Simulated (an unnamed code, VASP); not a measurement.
# Hf8H (H/Hf(0001)) in two plane-wave programs, part 3 of 3

Wanted: the spread between two codes on one cell, functional and k mesh. Of the first pair: The structure shown is the start of the unnamed-code relaxation below; VASP solves that cell, so the two are compared at the walk's first step.

VASP 6.6.1 and the unnamed code.

So far. Step 4 (Differences): The forces differ by 17 meV/Å r.m.s., which is 6.2 % of the r.m.s. force of 0.277 eV/Å (both taken over all components). Where the cell holds vacuum, a pressure given here is an average over it and none of the material. Step 5 (unnamed code: relaxation, PBE): This is the run of step 2 again, met here at its other cell.

## Step 6: VASP: single point, PBE, relaxed atoms in a fixed cell, pair 2

Level of this step: PBE; plane waves and PAW (Hf_pv, H) (VASP).

The same cell, functional, mesh and smearing now go to VASP, with its own data sets.

File INCAR:

```
SYSTEM = Hf8H
PREC = Accurate
ENCUT = 400
EDIFF = 1E-06
NELM = 120
ISMEAR = -1
SIGMA = 0.1
LREAL = .FALSE.
ALGO = Normal
GGA = PE
NBANDS = 100
LASPH = .TRUE.
LORBIT = 11
LWAVE = .FALSE.
LCHARG = .FALSE.
ISIF = 2
LDIPOL = .TRUE.
IDIPOL = 3
DIPOL = 0.5 0.5 0.504
LVHAR = .TRUE.
GGA_COMPAT = .FALSE.
NELMDL = -8
KPAR = 4
```

File POSCAR:

```
Hf8H
1.0
    6.4000000000      0.0000000000      0.0000000000
    3.2000000000      5.5425625842      0.0000000000
    0.0000000000      0.0000000000     26.5936251360
Hf H
16 2
Direct
    0.3333333334      0.3333333333      0.3384269709
    0.0000000000      0.0000000000      0.4336076763
    0.3337889726      0.3324220547      0.5333840374
    0.0002674742      0.9994650516      0.6238263936
    0.3333333334      0.8333333333      0.3384269709
    0.0000000000      0.5000000000      0.4336076763
    0.3328187196      0.8343625608      0.5324136170
    0.9998756556      0.5002486889      0.6228349345
    0.8333333334      0.3333333333      0.3384269709
    0.5000000000      0.0000000000      0.4336076763
    0.8337889726      0.3324220547      0.5333840374
    0.5002674742      0.9994650516      0.6238263936
    0.8333333334      0.8333333333      0.3384269709
    0.5000000000      0.5000000000      0.4336076763
    0.8328187196      0.8343625608      0.5324136170
    0.4998756556      0.5002486889      0.6228349345
    0.1653326827      0.1693346346      0.6635823174
    0.6653326827      0.1693346346      0.6635823174
```

File KPOINTS:

```
Automatic mesh
0
Gamma
6 6 1
0 0 0
```

Potentials, in the order of the species: Hf_pv and H (PBE family, release 64).

Run with:

```console
> mpirun -np 4 vasp_std
```

The program printed:

```text
[banner, memory and clock lines left out]
running    4 mpi-ranks, on    1 nodes
[...]
[... a notice as in an earlier step ...]

 LDA part: xc-table for (Slater+PW92), standard interpolation
 POSCAR, INCAR and KPOINTS ok, starting setup
[...]
entering main loop
       N       E                     dE             d eps       ncg     rms          rms(c)
DAV:   1     0.668207475766E+03    0.66821E+03   -0.79194E+04  3464   0.111E+03
DAV:   2    -0.111481160635E+03   -0.77969E+03   -0.75528E+03  3068   0.292E+02
DAV:   3    -0.168423163052E+03   -0.56942E+02   -0.54209E+02  3176   0.570E+01
DAV:   4    -0.172570726748E+03   -0.41476E+01   -0.40002E+01  3728   0.128E+01
[...]
DAV:  59    -0.160189663260E+03   -0.22535E-04   -0.58667E-06  2496   0.670E-03    0.231E-02
DAV:  60    -0.160189664779E+03   -0.15188E-05   -0.10661E-06  1792   0.321E-03    0.164E-02
DAV:  61    -0.160189665421E+03   -0.64232E-06   -0.36784E-07  1584   0.184E-03
   1 F= -.16018967E+03 E0= -.15983607E+03  d E =-.707194E+00
```

OUTCAR, selected parts (step 6):

```text
  Total       -6.9406418     -6.8277521     -8.0828359      0.0000000     -0.0202716      0.0000000
  in kB      -11.7880533    -11.5963204    -13.7279669      0.0000000     -0.0344294      0.0000000
  external PRESSURE =     -12.3707802 kB  Pullay stress =       0.0000000 kB

 POSITION                                       TOTAL-FORCE (eV/Angst)
 -----------------------------------------------------------------------------------
      3.20000      1.84752      9.00000         0.000000      0.014120      0.711842
      0.00000      0.00000     11.53120         0.000000     -0.000970     -0.674775
      3.20000      1.84247     14.18462         0.000000     -0.009653      0.033137
      3.20000      5.53960     16.58981         0.000000      0.015981     -0.034857
      4.80000      4.61880      9.00000        -0.000000     -0.013940      0.678811
      1.60000      2.77128     11.53120         0.000000     -0.001257     -0.681090
      4.80000      4.62451     14.15881        -0.000000      0.013226      0.036676
      8.00000      2.77266     16.56344         0.000000     -0.007205     -0.044717
      6.40000      1.84752      9.00000         0.000000      0.014120      0.711842
      3.20000      0.00000     11.53120         0.000000     -0.000970     -0.674775
      6.40000      1.84247     14.18462         0.000000     -0.009653      0.033137
      6.40000      5.53960     16.58981         0.000000      0.015981     -0.034857
      8.00000      4.61880      9.00000        -0.000000     -0.013940      0.678811
      4.80000      2.77128     11.53120         0.000000     -0.001257     -0.681090
[...]
-----------------------------------------------------------------------------------
    total drift:                               -0.000000     -0.000009      0.001190

  FREE ENERGIE OF THE ION-ELECTRON SYSTEM (eV)
  ---------------------------------------------------
  free  energy   TOTEN  =      -160.1896654212 eV

  energy  without entropy=     -159.4824715842  energy(sigma->0) =     -159.83606850

[... 2 parts as in an earlier step ...]

[... 1 further part left out ...]
[key lines of the parts left out:]
E-fermi :  -0.6500
```

## Step 7: Comparison

What differs besides the data sets and the points named for the pairs above, as far as they apply: the data sets hold 418 valence electrons in the unnamed code (on its default PAW (the set named soft_2) files) and 162 in VASP. Total energies have different zeros and are not compared.

Compared:

```
                                   quantity  unnamed  VASP  difference
 work function, lower of the two faces (eV)    4.16  4.16        0.00
work function, higher of the two faces (eV)    4.37  4.37        0.00
```

Forces on 10 of the 18 atoms, those with the largest forces and the largest differences (eV/Å; atoms numbered as in POSCAR):

```
atom        unnamed x, y, z           VASP x, y, z
 Hf1    0.000, 0.014, 0.675    0.000, 0.014, 0.712
 Hf5   0.000, -0.014, 0.642   0.000, -0.014, 0.679
 Hf6  0.000, -0.002, -0.663  0.000, -0.001, -0.681
 Hf8   0.000, 0.001, -0.005  0.000, -0.007, -0.045
 Hf9    0.000, 0.014, 0.675    0.000, 0.014, 0.712
Hf10   0.000, 0.000, -0.658  0.000, -0.001, -0.675
Hf12    0.000, 0.008, 0.004   0.000, 0.016, -0.035
Hf13   0.000, -0.014, 0.642   0.000, -0.014, 0.679
Hf14  0.000, -0.002, -0.663  0.000, -0.001, -0.681
Hf16   0.000, 0.001, -0.005  0.000, -0.007, -0.045
```

The forces differ by 17 meV/Å r.m.s., which is 6.4 % of the r.m.s. force of 0.265 eV/Å (both taken over all components). Where the cell holds vacuum, a pressure given here is an average over it and none of the material.

## Step 8: What came out

| Property | Result |
| --- | --- |
| r.m.s. force difference (single point, PBE, start cell, pair 1) | 6.2 % of the r.m.s. force |
| r.m.s. force difference (single point, PBE, relaxed atoms in a fixed cell, pair 2) | 6.4 % of the r.m.s. force |

**Reading.** The r.m.s. force difference is 6.4 % of the r.m.s. force (single point, PBE, relaxed atoms in a fixed cell, pair 2), beyond the 3 % picked in this series as the mark of a large difference. The data sets hold unlike numbers of valence electrons (418 in the unnamed code and 162 in VASP), so part of the differences may come from the potentials. What causes the difference of the single point, PBE, start cell, pair 1 pair stays open here. What causes the difference of the single point, PBE, relaxed atoms in a fixed cell, pair 2 pair stays open here. How closely two codes agree says nothing of how well the functional describes the real material.

[Lines on the potential files, build, host, timing and source positions are cut from VASP's logs without a mark.]

[Logs are printed without paths, hosts, clocks, repeated set-up lines and the standing remarks that a program may print on its own settings, such as how far it seeks lower states.]

[Hosts, paths, dates, database ids (printed as entryN), source tags and the programs' standing remarks are cut or masked in the printed files.]

[VASP runs that did not converge can be left out without a line of their own.]
